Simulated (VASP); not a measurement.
# BaPbSO with PBEsol: from relaxation to properties, part 4 of 6

Wanted: the relaxed cell of BaPbSO and its properties. The cell is invented: it takes the structure of COD entry 5910030, BaO (space group 225 there), with some of its atoms replaced by other elements, volume scaled by an estimate. It may not be a known or stable phase. The atoms of the start are displaced at random from the sites of a R3m cell.

VASP 6.6.1, plane waves and PAW; the level of theory is named at each step.

So far, gap on the k-mesh (eV): step 2 (rough relaxation of the start cell) 1.99; step 3 (full relaxation (PBEsol)) 1.84; step 6 (total and projected DOS (PBEsol)) 1.97.

### Step 7. Electric field gradients (PBEsol)

Level of this step: PBEsol; plane waves and PAW (Pb_d, Ba_sv, S, O); invented cell (VASP).

Field gradients probe how far the charge around each nucleus departs from cubic symmetry; LASPH keeps the non-spherical terms inside the spheres.

INCAR

```
SYSTEM = BaPbSO
PREC = Accurate
ENCUT = 520
EDIFF = 1E-07
NELM = 100
ISMEAR = -1
SIGMA = 0.05
LREAL = .FALSE.
ALGO = Normal
GGA = PS
NBANDS = 24
LORBIT = 11
LWAVE = .FALSE.
LCHARG = .FALSE.
KPAR = 2
LEFG = .TRUE.
LASPH = .TRUE.
```

POSCAR

```
BaPbSO
1.0
    3.5057891512     -2.0284323734      0.0019404956
    3.5057891512      2.0284323734      0.0019404956
   -2.3354016464      0.0000000000      6.6780514396
Pb Ba S O
1 1 1 1
Direct
    0.5032683330      0.5032683330      0.5173146894
    0.9808797546      0.9808797546      0.9443702113
    0.7570610090      0.7570610090      0.2742546812
    0.2549294194      0.2549294194      0.7650364191
```

KPOINTS

```
Automatic mesh
0
Gamma
5 5 3
0 0 0
```

The projector-augmented-wave data sets are Pb_d, Ba_sv, S and O (PBE family, release 64).

Started as:

```sh
$ mpirun -np 2 vasp_std
```

The log of the run:

```text
[... set-up lines as in an earlier step ...]
 entering main loop
       N       E                     dE             d eps       ncg     rms          rms(c)
DAV:   1     0.333463175545E+03    0.33346E+03   -0.16909E+04  1152   0.150E+03
DAV:   2     0.132368098805E+02   -0.32023E+03   -0.30698E+03  1232   0.380E+02
DAV:   3    -0.237784381259E+02   -0.37015E+02   -0.36450E+02  1584   0.131E+02
DAV:   4    -0.253141074622E+02   -0.15357E+01   -0.15337E+01  1592   0.266E+01
DAV:   5    -0.253620421932E+02   -0.47935E-01   -0.47925E-01  1664   0.394E+00    0.109E+01
DAV:   6    -0.221803992883E+02    0.31816E+01   -0.16656E+01  1544   0.286E+01    0.772E+00
DAV:   7    -0.218115838274E+02    0.36882E+00   -0.37981E+00  1328   0.108E+01    0.330E+00
DAV:   8    -0.217294950094E+02    0.82089E-01   -0.58982E-01  1568   0.554E+00    0.125E+00
DAV:   9    -0.217335663444E+02   -0.40713E-02   -0.56299E-02  1552   0.168E+00    0.403E-01
DAV:  10    -0.217337976575E+02   -0.23131E-03   -0.91175E-03  1704   0.918E-01    0.177E-01
DAV:  11    -0.217340418778E+02   -0.24422E-03   -0.12537E-03  1664   0.242E-01    0.103E-01
DAV:  12    -0.217341497771E+02   -0.10790E-03   -0.30393E-04  1480   0.165E-01    0.156E-02
DAV:  13    -0.217341560297E+02   -0.62526E-05   -0.56337E-05  1616   0.570E-02    0.131E-02
DAV:  14    -0.217341564365E+02   -0.40673E-06   -0.61395E-06  1752   0.154E-02    0.727E-03
DAV:  15    -0.217341571692E+02   -0.73274E-06   -0.26831E-06  1424   0.114E-02    0.316E-03
DAV:  16    -0.217341570957E+02    0.73520E-07   -0.45189E-07  1280   0.459E-03
ion   1
     0.0000000     0.0000000     0.0000000    -0.2682737    -0.0388085     0.0308821
     0.0000688     0.0000000     0.0000000    -0.2682737    -0.0388085     0.0308821
     0.0000947     0.0000000     0.0000000    -0.2682737    -0.0388085     0.0308821
     0.0001304     0.0000000     0.0000000    -0.2682737    -0.0388084     0.0308821
     0.0001796     0.0000000     0.0000000    -0.2682736    -0.0388084     0.0308821

     0.0000000     0.0000000     0.0000000    34.1221455     1.2071007    -1.1293360
     0.0000688     0.0000000     0.0000000    34.0472256     1.2025987    -1.1254561
     0.0000947     0.0000000     0.0000000    34.0118476     1.2004226    -1.1235884
     0.0001304     0.0000000     0.0000000    33.9581345     1.1970876    -1.1207309
     0.0001796     0.0000000     0.0000000    33.8769412     1.1920001    -1.1163789

ion   2
     0.0000000     0.0000000     0.0000000    -0.2808290    -0.0080073    -0.0102628
     0.0000600     0.0000000     0.0000000    -0.2808290    -0.0080073    -0.0102628
     0.0000826     0.0000000     0.0000000    -0.2808290    -0.0080073    -0.0102628
     0.0001137     0.0000000     0.0000000    -0.2808290    -0.0080073    -0.0102628
     0.0001566     0.0000000     0.0000000    -0.2808290    -0.0080073    -0.0102628

     0.0000000     0.0000000     0.0000000   -17.9706740    -0.6340687    -0.8727366
     0.0000600     0.0000000     0.0000000   -17.9675615    -0.6338990    -0.8724988
     0.0000826     0.0000000     0.0000000   -17.9660598    -0.6338124    -0.8723769
     0.0001137     0.0000000     0.0000000   -17.9637634    -0.6336767    -0.8721856
     0.0001566     0.0000000     0.0000000   -17.9602729    -0.6334651    -0.8718868

ion   3
     0.0000000     0.0000000     0.0000000     0.0799668    -0.0450109     0.0767752
     0.0000369     0.0000000     0.0000000     0.0799668    -0.0450109     0.0767752
     0.0000508     0.0000000     0.0000000     0.0799668    -0.0450109     0.0767752
     0.0000700     0.0000000     0.0000000     0.0799668    -0.0450109     0.0767752
     0.0000964     0.0000000     0.0000000     0.0799668    -0.0450109     0.0767751

     0.0000000     0.0000000     0.0000000    -0.5051541    -0.7038533     1.2262702
     0.0000369     0.0000000     0.0000000    -0.5051522    -0.7038513     1.2262667
     0.0000508     0.0000000     0.0000000    -0.5051510    -0.7038501     1.2262645
     0.0000700     0.0000000     0.0000000    -0.5051491    -0.7038480     1.2262610
     0.0000964     0.0000000     0.0000000    -0.5051458    -0.7038447     1.2262551

ion   4
     0.0000000     0.0000000     0.0000000    -4.4632920     0.0596766    -0.1176854
     0.0000293     0.0000000     0.0000000    -4.4632920     0.0596766    -0.1176854
     0.0000403     0.0000000     0.0000000    -4.4632920     0.0596766    -0.1176854
     0.0000555     0.0000000     0.0000000    -4.4632919     0.0596766    -0.1176854
     0.0000765     0.0000000     0.0000000    -4.4632918     0.0596766    -0.1176854

     0.0000000     0.0000000     0.0000000   -12.1973953     0.1869499    -0.3414800
     0.0000293     0.0000000     0.0000000   -12.1973924     0.1869499    -0.3414799
     0.0000403     0.0000000     0.0000000   -12.1973904     0.1869499    -0.3414799
     0.0000555     0.0000000     0.0000000   -12.1973871     0.1869498    -0.3414798
     0.0000765     0.0000000     0.0000000   -12.1973815     0.1869497    -0.3414796

   1 F= -.21734157E+02 E0= -.21734157E+02  d E =-.247667E-09
```

It took 16 s on 2 MPI ranks of Intel Xeon 6975P-C (Granite Rapids), shared host; peak memory 0.47 GiB.

OUTCAR, selected parts (step 7):

```text
   k-points           NKPTS =     24   k-points in BZ     NKDIM =     24   number of bands    NBANDS=     24

   NELECT =      36.0000    total number of electrons

 E-fermi :   4.5594

 k-point     1 :       0.0000    0.0000    0.0000
  band No.  band energies     occupation
    ...
     14       1.9302      2.00000
     15       2.2600      2.00000
     16       2.3723      2.00000
     17       2.6489      2.00000
     18       2.6686      2.00000
     19       6.0109      0.00000
     20       8.2091      0.00000
     21       8.2517      0.00000
     22       8.2660      0.00000
     23       8.7368      0.00000
    ...

  Total        0.0094123      0.0052445      0.0033706      0.0000000      0.0000000     -0.0071788
  in kB        0.1587441      0.0884511      0.0568473      0.0000000      0.0000000     -0.1210752
  external PRESSURE =       0.1013475 kB  Pullay stress =       0.0000000 kB

 POSITION                                       TOTAL-FORCE (eV/Angst)
 -----------------------------------------------------------------------------------
      2.32057      0.00000      3.45661        -0.000735      0.000000     -0.002670
      4.67203      0.00000      6.31036        -0.000088      0.000000     -0.004174
      4.66770      0.00000      1.83443         0.000775      0.000000      0.001591
      0.00079      0.00000      5.10994         0.000048      0.000000      0.005253
 -----------------------------------------------------------------------------------
    total drift:                                0.000047     -0.000000     -0.000478

  FREE ENERGIE OF THE ION-ELECTRON SYSTEM (eV)
  ---------------------------------------------------
  free  energy   TOTEN  =       -21.7341570957 eV

  energy  without entropy=      -21.7341570954  energy(sigma->0) =      -21.73415710

 Electric field gradients after diagonalization (V/A^2)
 (convention: |V_zz| > |V_xx| > |V_yy|)
----------------------------------------------------------------------
 ion       V_xx      V_yy      V_zz     asymmetry (V_yy - V_xx)/ V_zz
----------------------------------------------------------------------
   1      22.669    20.198   -42.867       0.058
   2     -12.034   -10.150    22.184       0.085
   3       0.988     0.901    -1.889       0.046
   4      -7.677    -6.923    14.601       0.052
----------------------------------------------------------------------

[... 6 parts as in an earlier step ...]

[... 10 further parts left out ...]
```

A gap read on the k-mesh alone can miss the band edges.

Numbers from this step:

```
SCF cycles                     : 16
bands                          : 24
irreducible k-points           : 24
free energy (TOTEN)            : -21.73 eV
Fermi energy                   : 4.559 eV
pressure                       : 0.01013 GPa
valence top at k               : 0.2, 0.2, 0
conduction bottom at k         : 0, 0, 0.3333
least direct gap at k          : 0, 0, 0.3333
gap on the k-mesh              : 2.074 eV
least direct gap on the k-mesh : 2.255 eV
```

Electric field gradients, by row:

```csv
atom,Vxx (V/Å²),Vyy (V/Å²),Vzz (V/Å²),asymmetry
Pb1,22.67,20.2,-42.87,0.058
Ba2,-12.03,-10.15,22.18,0.085
S3,0.988,0.901,-1.889,0.046
O4,-7.677,-6.923,14.6,0.052
```

The largest gradient, -42.87 V/Å², sits on Pb1; the stable nuclei of Pb have no quadrupole moment in their ground state, so NMR and NQR don't see it.

### Step 8. Band structure (PBEsol + SOC)

This step: PBEsol, spin-orbit coupling; plane waves and PAW (Pb_d, Ba_sv, S, O); invented cell (VASP 6.6.1).

The mesh alone shows little of the dispersion and can miss band extrema, so KPOINTS_OPT adds a path through the symmetry points after the self-consistent cycle. Spin-orbit coupling needs spinors and the noncollinear program, where each band holds one electron.

INCAR

```
SYSTEM = BaPbSO
PREC = Accurate
ENCUT = 520
EDIFF = 1E-06
NELM = 100
ISMEAR = -1
SIGMA = 0.05
LREAL = .FALSE.
ALGO = Normal
GGA = PS
LNONCOLLINEAR = .TRUE.
MAGMOM = 0 0 0 0 0 0 0 0 0 0 0 0
NBANDS = 48
GGA_COMPAT = .FALSE.
LASPH = .TRUE.
LSORBIT = .TRUE.
LORBIT = 11
LWAVE = .FALSE.
LCHARG = .FALSE.
KPAR = 2
```

POSCAR is that of step 7.

KPOINTS is that of step 7.

KPOINTS_OPT

```
Line mode
16
Line-mode
Reciprocal
  0.00000000   0.00000000   0.00000000 GAMMA
 -0.50000000  -0.50000000   0.00000000 Y

 -0.50000000  -0.50000000   0.00000000 Y
 -0.53068143  -0.53068143   0.18785566 F

 -0.53068143  -0.53068143   0.18785566 F
 -0.50000000  -0.50000000   0.50000000 L

 -0.50000000  -0.50000000   0.50000000 L
 -0.68677751  -0.31322249   0.50000000 I

 -0.31322249   0.31322249   0.50000000 I1
  0.00000000   0.00000000   0.50000000 Z

  0.00000000   0.00000000   0.50000000 Z
 -0.46931857  -0.46931857   0.81214434 F1

 -0.50000000  -0.50000000   0.00000000 Y
 -0.65610769  -0.34389231   0.00000000 X1

 -0.34389231   0.34389231   0.00000000 X
  0.00000000   0.00000000   0.00000000 GAMMA

  0.00000000   0.00000000   0.00000000 GAMMA
 -0.50000000   0.00000000   0.00000000 N

 -0.50000000   0.00000000   0.50000000 M
  0.00000000   0.00000000   0.00000000 GAMMA
```

Started as:

```sh
$ mpirun -np 2 vasp_ncl
```

The log of the run:

```text
[... set-up lines as in an earlier step ...]
 entering main loop
       N       E                     dE             d eps       ncg     rms          rms(c)
DAV:   1     0.391129737652E+03    0.39113E+03   -0.16301E+04  4320   0.152E+03
DAV:   2     0.348635285711E+02   -0.35627E+03   -0.33583E+03  4544   0.404E+02
DAV:   3    -0.223820048300E+02   -0.57246E+02   -0.55459E+02  5920   0.177E+02
DAV:   4    -0.257047517718E+02   -0.33227E+01   -0.33060E+01  5968   0.416E+01
DAV:   5    -0.258695796835E+02   -0.16483E+00   -0.16470E+00  7264   0.836E+00    0.108E+01
DAV:   6    -0.226814082225E+02    0.31882E+01   -0.15683E+01  6872   0.324E+01    0.751E+00
DAV:   7    -0.223794610115E+02    0.30195E+00   -0.34015E+00  5496   0.105E+01    0.332E+00
DAV:   8    -0.223007875290E+02    0.78673E-01   -0.57634E-01  5528   0.565E+00    0.124E+00
DAV:   9    -0.223063140674E+02   -0.55265E-02   -0.70421E-02  6352   0.182E+00    0.469E-01
DAV:  10    -0.223064715247E+02   -0.15746E-03   -0.11269E-02  6072   0.962E-01    0.177E-01
DAV:  11    -0.223067009434E+02   -0.22942E-03   -0.14745E-03  5656   0.240E-01    0.119E-01
DAV:  12    -0.223067800201E+02   -0.79077E-04   -0.28885E-04  6368   0.101E-01    0.616E-02
DAV:  13    -0.223068547029E+02   -0.74683E-04   -0.92524E-05  5904   0.979E-02    0.160E-02
DAV:  14    -0.223068556850E+02   -0.98212E-06   -0.21910E-05  6080   0.368E-02    0.580E-03
DAV:  15    -0.223068564004E+02   -0.71540E-06   -0.47847E-06  4912   0.139E-02
   1 F= -.22306856E+02 E0= -.22306856E+02  d E =-.212496E-08  mag=     0.0000     0.0000     0.0000
 Start KPOINTS_OPT (optional k-point list driver)
k-point batch [1-45\160]
       N       E                     dE             ncg
DAV:   1     0.738028411151E+04   -0.31887E+05     4320
DAV:   2    -0.806196299475E+04   -0.15442E+05     4496
DAV:   3    -0.105210740123E+05   -0.24591E+04     5984
DAV:   4    -0.106714855683E+05   -0.15041E+03     5824
DAV:   5    -0.106813601962E+05   -0.98746E+01     7360
DAV:   6    -0.106814893701E+05   -0.12917E+00     6040
DAV:   7    -0.106814953177E+05   -0.59476E-02     6992
DAV:   8    -0.106814954678E+05   -0.15017E-03     6096
DAV:   9    -0.106814954748E+05   -0.69400E-05     4416
DAV:  10    -0.106814954753E+05   -0.56279E-06     3360
[...]
k-point batch [136-160\160]
       N       E                     dE             ncg
DAV:   1     0.103084817586E+05   -0.10210E+05     2400
DAV:   2     0.167864736158E+04   -0.86298E+04     2456
DAV:   3     0.257694690083E+03   -0.14210E+04     3424
DAV:   4     0.171967180574E+03   -0.85728E+02     3288
DAV:   5     0.166853915930E+03   -0.51133E+01     4080
DAV:   6     0.166781906569E+03   -0.72009E-01     3432
DAV:   7     0.166779155255E+03   -0.27513E-02     3808
DAV:   8     0.166779069327E+03   -0.85928E-04     3488
DAV:   9     0.166779066284E+03   -0.30427E-05     2576
DAV:  10     0.166779066082E+03   -0.20269E-06     1864
```

It took 6.6 min on 2 MPI ranks; peak memory 1.5 GiB; 12 min of CPU time.

From OUTCAR (step 8):

```text
   k-points           NKPTS =     45   k-points in BZ     NKDIM =     45   number of bands    NBANDS=     48

   NELECT =      36.0000    total number of electrons

 E-fermi :   4.4443

 k-point     1 :       0.0000    0.0000    0.0000
  band No.  band energies     occupation
    ...
     32       2.3566      1.00000
     33       2.5780      1.00000
     34       2.5780      1.00000
     35       2.6922      1.00000
     36       2.6922      1.00000
     37       5.7458      0.00000
     38       5.7458      0.00000
     39       7.6439      0.00000
     40       7.6439      0.00000
     41       8.3656      0.00000
    ...

  Total       -0.0276583     -0.0345061     -0.0378663      0.0000000      0.0000000     -0.0085027
  in kB       -0.4664720     -0.5819649     -0.6386358      0.0000000      0.0000000     -0.1434030
  external PRESSURE =      -0.5623575 kB  Pullay stress =       0.0000000 kB

 POSITION                                       TOTAL-FORCE (eV/Angst)
 -----------------------------------------------------------------------------------
      2.32057      0.00000      3.45661        -0.002245      0.000000     -0.011301
      4.67203      0.00000      6.31036         0.000121      0.000000     -0.052637
      4.66770      0.00000      1.83443         0.001845      0.000000      0.016064
      0.00079      0.00000      5.10994         0.000280      0.000000      0.047875
 -----------------------------------------------------------------------------------
    total drift:                                0.000049     -0.000000     -0.001547

  FREE ENERGIE OF THE ION-ELECTRON SYSTEM (eV)
  ---------------------------------------------------
  free  energy   TOTEN  =       -22.3068564004 eV

  energy  without entropy=      -22.3068563983  energy(sigma->0) =      -22.30685640

 Spin-Orbit-Coupling matrix elements
 Ion:    1  E_soc:     -0.7760241
 Ion:    2  E_soc:     -0.3949750
 Ion:    3  E_soc:     -0.0035208
 Ion:    4  E_soc:     -0.0007279

 magnetization (x)
# of ion       s       p       d       tot
------------------------------------------
    1        0.000   0.000   0.000   0.000
    2        0.000   0.000   0.000   0.000
    3        0.000   0.000   0.000   0.000
    4        0.000   0.000   0.000   0.000
--------------------------------------------------
tot          0.000   0.000   0.000   0.000

 magnetization (y)
# of ion       s       p       d       tot
------------------------------------------
    1       -0.000   0.000  -0.000  -0.000
    2       -0.000   0.000  -0.000  -0.000
    3        0.000   0.000   0.000   0.000
    4        0.000   0.000   0.000   0.000
--------------------------------------------------
tot          0.000   0.000  -0.000   0.000

 magnetization (z)
# of ion       s       p       d       tot
------------------------------------------
    1        0.000   0.000   0.000   0.000
    2        0.000   0.000   0.000   0.000
    3        0.000   0.000   0.000   0.000
    4        0.000   0.000   0.000   0.000
--------------------------------------------------
tot          0.000   0.000   0.000   0.000

[... 6 parts as in an earlier step ...]

[... 10 further parts left out ...]
```

LASPH is switched on together with spin-orbit coupling, so the change from the scalar run holds both. VASP adds spin-orbit coupling inside the spheres on scalar-relativistic partial waves, which describe the 6p1/2 states imperfectly, so such gaps can be off by a tenth of an eV or more.

Numbers from this step:

```yaml
scf_cycles: 15
bands: 48
irreducible_k_points: 45
free_energy_toten: -22.31 eV
fermi_energy: 4.444 eV
pressure: -0.05624 GPa
least_gap_on_mesh_and_path: 1.614 eV
least_direct_gap_on_mesh_and_path: 1.614 eV
valence_top_at_k: 0, 0, 0.5
conduction_bottom_at_k: 0, 0, 0.5
least_direct_gap_at_k: 0, 0, 0.5
```

On-site spin-orbit energy by atom:

```csv
atom,on-site spin-orbit energy (eV)
Pb1,-0.776
Ba2,-0.395
S3,-0.004
O4,-0.001
```

Electronic bands along the path, in eV, zero at the valence-band top; v1 is the highest filled band, c1 the lowest empty one:

```
          point     v4     v3     v2     v1    c1    c2    c3    c4
              Γ  -0.97  -0.97  -0.86  -0.86  2.20  2.20  4.09  4.09
0.47 of the way  -0.88  -0.88  -0.03  -0.02  2.05  2.34  3.22  3.35
              Y  -1.29  -1.29  -0.82  -0.82  2.64  2.64  3.06  3.06
0.47 of the way  -1.25  -1.24  -0.75  -0.73  2.60  2.64  3.02  3.11
              F  -1.12  -1.11  -0.54  -0.52  2.55  2.60  3.05  3.15
0.47 of the way  -0.87  -0.87  -0.22  -0.21  2.39  2.39  3.26  3.31
              L  -0.75  -0.75  -0.05  -0.05  2.26  2.26  3.44  3.44
0.53 of the way  -0.96  -0.95  -0.25  -0.23  2.87  2.96  3.54  3.69
              I  -0.94  -0.92  -0.17  -0.13  2.72  2.84  3.29  3.61
     jump to I1  -0.94  -0.92  -0.17  -0.13  2.72  2.84  3.29  3.61
0.47 of the way  -0.99  -0.90  -0.23  -0.21  2.63  2.77  3.35  3.61
              Z  -0.72  -0.72   0.00   0.00  1.61  1.61  3.58  3.58
0.47 of the way  -1.20  -1.18  -0.48  -0.46  2.61  2.76  3.58  3.61
             F1  -1.12  -1.11  -0.54  -0.52  2.55  2.60  3.05  3.15
      jump to Y  -1.29  -1.29  -0.82  -0.82  2.64  2.64  3.06  3.06
0.47 of the way  -1.06  -1.02  -0.38  -0.33  2.68  2.73  3.28  3.33
             X1  -0.95  -0.93  -0.19  -0.16  2.79  2.85  3.44  3.71
      jump to X  -0.95  -0.93  -0.19  -0.16  2.79  2.85  3.44  3.71
0.53 of the way  -1.07  -1.05  -0.29  -0.27  2.51  2.84  3.34  3.38
              Γ  -0.97  -0.97  -0.86  -0.86  2.20  2.20  4.09  4.09
0.53 of the way  -0.92  -0.92  -0.30  -0.29  2.40  2.64  3.43  3.49
              N  -0.74  -0.74  -0.06  -0.06  2.27  2.27  3.43  3.43
      jump to M  -1.27  -1.27  -0.83  -0.83  2.65  2.65  3.05  3.05
0.47 of the way  -0.91  -0.91  -0.05  -0.05  2.09  2.36  3.19  3.26
              Γ  -0.97  -0.97  -0.86  -0.86  2.20  2.20  4.09  4.09
```

Of the projections kept (Pb, Ba, S, O), the largest for each band there; the rest of the weight can lie on other orbitals:

| point | v4 | v3 | v2 | v1 | c1 | c2 | c3 | c4 |
| --- | --- | --- | --- | --- | --- | --- | --- | --- |
| Γ | S 0.82 | S 0.82 | S 0.83 | S 0.83 | Pb 0.63 | Pb 0.63 | Pb 0.64 | Pb 0.64 |
| Y | O 0.68 | O 0.68 | O 0.47 | O 0.47 | Pb 0.44 | Pb 0.44 | Ba 0.66 | Ba 0.66 |
| F | O 0.61 | O 0.62 | O 0.51 | O 0.51 | Pb 0.41 | Pb 0.43 | Ba 0.58 | Ba 0.60 |
| L | O 0.60 | O 0.60 | O 0.53 | O 0.53 | Pb 0.37 | Pb 0.37 | Ba 0.39 | Ba 0.39 |
| I | O 0.73 | O 0.71 | O 0.51 | O 0.52 | Pb 0.42 | Pb 0.41 | Ba 0.48 | Pb 0.42 |
| I1 | O 0.73 | O 0.71 | O 0.51 | O 0.52 | Pb 0.42 | Pb 0.41 | Ba 0.48 | Pb 0.42 |

Force by atom:

```
atom  x (eV/Å)  y (eV/Å)  z (eV/Å)    size
 Pb1   -0.0022    0.0000   -0.0113  0.0115
 Ba2    0.0001    0.0000   -0.0526  0.0526
  S3    0.0018    0.0000    0.0161  0.0162
  O4    0.0003    0.0000    0.0479  0.0479
```

The gap moves by -0.23 eV against PBEsol, which ran on another mesh.

(Continued in part 5 of 6.)

[Lines on the potential files, build, host, timing and source positions are cut from VASP's logs without a mark.]

[Logs are printed without paths, hosts, clocks, repeated set-up lines and the standing remarks that a program may print on its own settings, such as how far it seeks lower states.]

[Hosts, paths, dates, database ids (printed as entryN), source tags and the programs' standing remarks are cut or masked in the printed files.]

[A measured line is paired with the nearest computed mode of its activity, which favours agreement.]

[In band tables of VASP the shares of atoms and orbitals are scaled to a sum of 1 inside the atoms' spheres.]
